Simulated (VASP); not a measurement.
# BaRhO3 (Pm-3m) in VASP: single point with r2SCAN

Aim: the single point of BaRhO3 with r2SCAN.

All numbers are computed with VASP 6.6.1; they aren't measurements. Logs are shortened: lines on timing, memory, paths and dates and some standing lists are left out, and cuts for length are marked.

## Step 1: The cell of the first run

Symmetry: Pm-3m, No. 221, cubic system. The conventional cell has a = 4.026 Å, b = 4.026 Å, c = 4.026 Å, α = 90.00°, β = 90.00°, γ = 90.00°. Within 2.7 Å of Rh (site symmetry m-3m) lie 6 O at 2.01 Å. O (site symmetry 4/mmm) has 2 Rh at 2.01 Å within 2.7 Å. Ba (site symmetry m-3m) has 12 O at 2.85 Å and 8 Rh at 3.49 Å within 3.8 Å.

## Step 2: Single point, r2SCAN, collinear spin, ferromagnetic start

File POSCAR:

```
BaRhO3
1.0
    4.0262292577      0.0000000000      0.0000000000
    0.0000000000      4.0262292577      0.0000000000
    0.0000000000      0.0000000000      4.0262292577
Rh O Ba
1 3 1
Direct
    0.0000000000      0.0000000000      0.0000000000
    0.5000000000      0.0000000000      0.0000000000
    0.0000000000      0.5000000000      0.0000000000
    0.0000000000      0.0000000000      0.5000000000
    0.5000000000      0.5000000000      0.5000000000
```

File INCAR.step1:

```
SYSTEM = BaRhO3
ALGO = Normal ; EDIFF = 1E-5
ENCUT = 770 ; GGA = PE
GGA_COMPAT = .FALSE. ; ISMEAR = -1
ISPIN = 2 ; LASPH = .TRUE.
LCHARG = .FALSE. ; LMAXMIX = 4
LREAL = .FALSE. ; LWAVE = .TRUE.
MAGMOM = 1 0 0 0 0 ; NBANDS = 34
NELM = 200 ; PREC = Accurate
SIGMA = 0.0346
```

File INCAR.step2:

```
SYSTEM = BaRhO3
ALGO = Normal ; EDIFF = 1E-6
ENCUT = 770 ; GGA_COMPAT = .FALSE.
ISIF = 2 ; ISMEAR = -1
ISPIN = 2 ; ISTART = 1
LASPH = .TRUE. ; LCHARG = .FALSE.
LMAXMIX = 4 ; LMIXTAU = .TRUE.
LORBIT = 11 ; LREAL = .FALSE.
LWAVE = .FALSE. ; MAGMOM = 1 0 0 0 0
METAGGA = R2SCAN ; NBANDS = 34
NELM = 200 ; PREC = Accurate
SIGMA = 0.0346
```

File KPOINTS:

```
k-points
0
G
  6 6 6
  0 0 0
```

Potentials or basis: VASP PAW PBE potentials, release 64 (Rh_sv_GW, O, Ba_sv).

Started as:

```console
> cat potpaw_PBE.64/Rh_sv_GW/POTCAR potpaw_PBE.64/O/POTCAR potpaw_PBE.64/Ba_sv/POTCAR > POTCAR
> cp INCAR.step1 INCAR
> mpirun -np 1 vasp_std > vasp.out
> cp INCAR.step2 INCAR
> mpirun -np 1 vasp_std > vasp.out
```

OUTCAR:

```text
SYSTEM = BaRhO3
   EDIFF = 1E-6
   ENCUT = 770
   ISIF = 2
   ISMEAR = -1
   ISPIN = 2
   ISTART = 1
   LASPH = .TRUE.
   LORBIT = 11
   LREAL = .FALSE.
   METAGGA = R2SCAN
   NELM = 200
   PREC = Accurate

 ion  position               nearest neighbor table
   1  0.000  0.000  0.000-   2 2.01   3 2.01   4 2.01   4 2.01   3 2.01   2 2.01   5 3.49   5 3.49
                             5 3.49   5 3.49   5 3.49   5 3.49   5 3.49   5 3.49
   2  0.500  0.000  0.000-   1 2.01   1 2.01   5 2.85   5 2.85   5 2.85   5 2.85
   3  0.000  0.500  0.000-   1 2.01   1 2.01   5 2.85   5 2.85   5 2.85   5 2.85
   4  0.000  0.000  0.500-   1 2.01   1 2.01   5 2.85   5 2.85   5 2.85   5 2.85
   5  0.500  0.500  0.500-   2 2.85   3 2.85   4 2.85   2 2.85   3 2.85   2 2.85   4 2.85   2 2.85
                             3 2.85   4 2.85   3 2.85   4 2.85   1 3.49   1 3.49   1 3.49   1 3.49

  LATTYP: Found a simple cubic cell.
 ALAT       =     4.0262292577

  Lattice vectors:

 A1 = (   4.0262292577,   0.0000000000,   0.0000000000)
 A2 = (   0.0000000000,   4.0262292577,   0.0000000000)
 A3 = (   0.0000000000,   0.0000000000,   4.0262292577)

Analysis of symmetry for initial positions (statically):
=====================================================================
 Subroutine PRICEL returns:
 Original cell was already a primitive cell.

 Routine SETGRP: Setting up the symmetry group for a
 simple cubic supercell.

 Subroutine GETGRP returns: Found 48 space group operations
 (whereof 48 operations were pure point group operations)
 out of a pool of 48 trial point group operations.

The static configuration has the point symmetry O_h .

Analysis of symmetry for dynamics (positions and initial velocities):
=====================================================================
 Subroutine PRICEL returns:
 Original cell was already a primitive cell.

 Routine SETGRP: Setting up the symmetry group for a
 simple cubic supercell.

 Subroutine GETGRP returns: Found 48 space group operations
 (whereof 48 operations were pure point group operations)
 out of a pool of 48 trial point group operations.

The dynamic configuration has the point symmetry O_h .

Analysis of structural, dynamic, and magnetic symmetry:
=====================================================================
[... 138 lines left out ...]
   AEXX    =    0.0000 exact exchange contribution
   IVDW    =     0    specifies the selected vdW correction
   LEPSILON=     F    determine dielectric tensor
   LRPA    =     F    only Hartree local field effects (RPA)
 spin polarized calculation
  energy-cutoff  :      770.00
  volume of cell :       65.27
 maximum number of plane-waves:      3190
   NGX = 19   NGY = 19   NGZ = 19

 number of electron      45.0000002 magnetization       1.5956578

 Free energy of the ion-electron system (eV)
  ---------------------------------------------------
  ext. energy  EPLUGINS =         0.00000000
  ---------------------------------------------------
  free energy    TOTEN  =       -76.48302501 eV

  energy without entropy =      -76.47155612  energy(sigma->0) =      -76.47729056

 E-fermi :   4.5664     XC(G=0): -12.1727

 val. band max:        4.5502541637   @ k =   0.5000   0.3333   0.1667
 cond. band min:       4.5748812841   @ k =   0.3333   0.3333   0.1667
 fundamental gap:      0.0246271204
 Fermi energy:         4.5663709126

 spin component 1

 k-point     1 :       0.0000    0.0000    0.0000
  band No.  band energies     occupation
      1     -78.1049      1.00000
      2     -45.1503      1.00000
      3     -45.1503      1.00000
      4     -45.1503      1.00000
      5     -22.0642      1.00000
      6     -14.9852      1.00000
[... 729 lines left out ...]
     33      19.2907      0.00000
     34      19.2907      0.00000
 Fermi energy:         4.5663709126

 spin component 2

 k-point     1 :       0.0000    0.0000    0.0000
  band No.  band energies     occupation
      1     -77.0306      1.00000
      2     -44.0285      1.00000
      3     -44.0285      1.00000
      4     -44.0285      1.00000
      5     -22.0463      1.00000
      6     -14.6836      1.00000
[... 729 lines left out ...]
     33      19.4767      0.00000
     34      19.4767      0.00000

------------------------ aborting loop because EDIFF is reached ----------------------------------------

  FORCE on cell =-STRESS in cart. coord.  units (eV):
  Direction    XX          YY          ZZ          XY          YZ          ZX
  --------------------------------------------------------------------------------------
  -------------------------------------------------------------------------------------
  Total        0.5363505      0.5363505      0.5363505      0.0000000     -0.0000000      0.0000000
  in kB       13.1663012     13.1663012     13.1663012      0.0000000     -0.0000000      0.0000000
  external PRESSURE =      13.1663012 kB  Pullay stress =       0.0000000 kB

 VOLUME and BASIS-vectors are now :
 -----------------------------------------------------------------------------
  energy-cutoff  :      770.00
  volume of cell :       65.27
      direct lattice vectors                 reciprocal lattice vectors
     4.026229258  0.000000000  0.000000000     0.248371351  0.000000000  0.000000000
     0.000000000  4.026229258  0.000000000     0.000000000  0.248371351  0.000000000
     0.000000000  0.000000000  4.026229258     0.000000000  0.000000000  0.248371351

 POSITION                                       TOTAL-FORCE (eV/Angst)
 -----------------------------------------------------------------------------------
      0.00000      0.00000      0.00000         0.000000      0.000000      0.000000
      2.01311      0.00000      0.00000         0.000000      0.000000      0.000000
      0.00000      2.01311      0.00000         0.000000      0.000000      0.000000
      0.00000      0.00000      2.01311         0.000000      0.000000      0.000000
      2.01311      2.01311      2.01311         0.000000      0.000000      0.000000
 -----------------------------------------------------------------------------------
    total drift:                                0.000000      0.000000     -0.000000

  FREE ENERGIE OF THE ION-ELECTRON SYSTEM (eV)
  ---------------------------------------------------
  free  energy   TOTEN  =       -76.4830250074 eV

  energy  without entropy=      -76.4715561220  energy(sigma->0) =      -76.47729056

 total charge

# of ion       s       p       d       f       tot
--------------------------------------------------
    1        2.154   6.266   6.268   0.076  14.764
    2        1.564   3.443   0.000   0.000   5.007
    3        1.564   3.443   0.000   0.000   5.007
    4        1.564   3.443   0.000   0.000   5.007
    5        2.015   5.658   0.284   0.000   7.957
--------------------------------------------------
tot          8.860  22.253   6.552   0.076  37.741

 magnetization (x)

# of ion       s       p       d       f       tot
--------------------------------------------------
    1        0.004  -0.003   1.005  -0.000   1.006
    2        0.007   0.153   0.000   0.000   0.160
    3        0.007   0.153   0.000   0.000   0.160
    4        0.007   0.153   0.000   0.000   0.160
    5        0.001   0.010  -0.000   0.000   0.011
--------------------------------------------------
tot          0.027   0.466   1.005  -0.000   1.497
```

OUTCAR.step1:

```text
SYSTEM = BaRhO3
   EDIFF = 1E-5
   ENCUT = 770
   GGA = PE
   ISMEAR = -1
   ISPIN = 2
[... 1726 lines left out ...]
      0.00000      2.01311      0.00000         0.000000      0.000000      0.000000
      0.00000      0.00000      2.01311         0.000000      0.000000      0.000000
      2.01311      2.01311      2.01311         0.000000      0.000000      0.000000
 -----------------------------------------------------------------------------------
    total drift:                                0.000000      0.000000     -0.000000

  FREE ENERGIE OF THE ION-ELECTRON SYSTEM (eV)
  ---------------------------------------------------
  free  energy   TOTEN  =       -30.8329511392 eV

  energy  without entropy=      -30.8215959649  energy(sigma->0) =      -30.82727355
```

It took 5 min on 1 thread of Intel Xeon Platinum 8488C (Sapphire Rapids), shared host; peak memory 0.36 GiB.

What came out:

```yaml
Free_energy: -76.4830 eV
Pressure: 1.3 GPa
Net_moment: 1.60 μB per cell
Site_moments: Rh +1.01; O +0.16; Ba +0.01 μB
Valence_electrons_inside_the_program's_atomic_spheres: Rh 14.76; O 5.01; Ba 7.96
```

Caveat: the PAW data sets were made with another functional, which shifts forces and pressure a little; spin-orbit coupling is left out, which moves the levels of the heavy elements.
